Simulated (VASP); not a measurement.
Computed with optB88-vdW, VASP's PBE PAW potentials (set 64) (plane waves; VASP).

The input files of a VASP run:

### KPOINTS
```
Automatic mesh
0
gamma
7 7 4
0 0 0
```

### POSCAR
```
CdI2
1
    2.1472874544    -3.7192112686     0.0000000000
    2.1472874544     3.7192112686     0.0000000000
    0.0000000000     0.0000000000     6.9215376970
Cd I
1 2
Direct
  0.0000000000   0.0000000000   0.0000000000
  0.3333330000   0.6666670000   0.2511632540
  0.6666670000   0.3333330000   0.7488367460
```

INCAR:
```
SYSTEM = CdI2
PREC = Accurate
ENCUT = 520
EDIFF = 1E-7
NELM = 100
ALGO = Normal
LREAL = .FALSE.
LASPH = .TRUE.
ISMEAR = -5
GGA = BO
PARAM1 = 0.1833333333
PARAM2 = 0.22
LUSE_VDW = .TRUE.
AGGAC = 0.0
LMAXMIX = 4
LWAVE = .FALSE.
LCHARG = .TRUE.
LORBIT = 11
NEDOS = 601
ISIF = 2
LEFG = .TRUE.
```

POTCAR, in this order: Cd I (PBE.64 set). Program: vasp_std.

**Question.** What will the output report for the number of irreducible k-points (NKPTS), largest plane-wave count, number of space-group operations, FFT grid (NGX, NGY, NGZ)?

**Answer.** 
| Property | Value |
|---|---|
| number of irreducible k-points (NKPTS) | 28 |
| largest plane-wave count | 2996 |
| number of space-group operations | 12 |
| FFT grid (NGX, NGY, NGZ) | 32 × 32 × 54 |

The compound is CdI2 in the 1T layered structure. It was relaxed first.
